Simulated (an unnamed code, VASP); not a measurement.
AlBiH2 in VASP and in the unnamed code

```xyz
4
Lattice="4.5708 0.0000 0.0000 -2.2854 3.9584 0.0000 0.0000 0.0000 32.0000" Properties=species:S:1:pos:R:3 pbc="T T T"
Al    0.0000    2.6389   16.3876
Bi    2.2854    1.3195   15.5737
H     0.0000    2.6389   17.9824
H     2.2854    1.3195   13.7863
```

The cell was built by a generator and needn't be a form met in nature.

Alike in both runs: functional PBE; dispersion D3(BJ); k mesh 9 × 9 × 1; occupations gaussian, width 0.02 eV; no spin polarisation.

The unnamed code relaxed the structure, and its values are those at the end. VASP's run is a single point on that final structure, the one shown.

|  | VASP | unnamed code |
| --- | --- | --- |
| version | VASP 6.6.1 | unnamed code |
| potentials or method | VASP PAW PBE potentials, release 64 (Al, Bi_d, H) | scalar-relativistic, plane waves, PAW |
| plane-wave cutoff (eV) | 520 | 420 |
| valence electrons in the cell | 20 | 20 |

The unnamed code gave:

```
gap on the k mesh at the Fermi level (eV) : 1.12
least direct gap on the mesh (eV)         : 1.12
rms of the force components (eV/Å)        : 0.000
```

Question: What did VASP give for the same quantities?

Answer: gap on the k mesh at the Fermi level (eV): 1.12; least direct gap on the mesh (eV): 1.12; rms of the force components (eV/Å): 0.004.

The functional is the same, so the differences come from potentials, cutoffs and numerics.

Caveats: spin-orbit coupling is left out, which as a rule narrows the gap of such compounds by several tenths of an eV. PBE gaps usually lie below the measured ones, often by a third to a half.
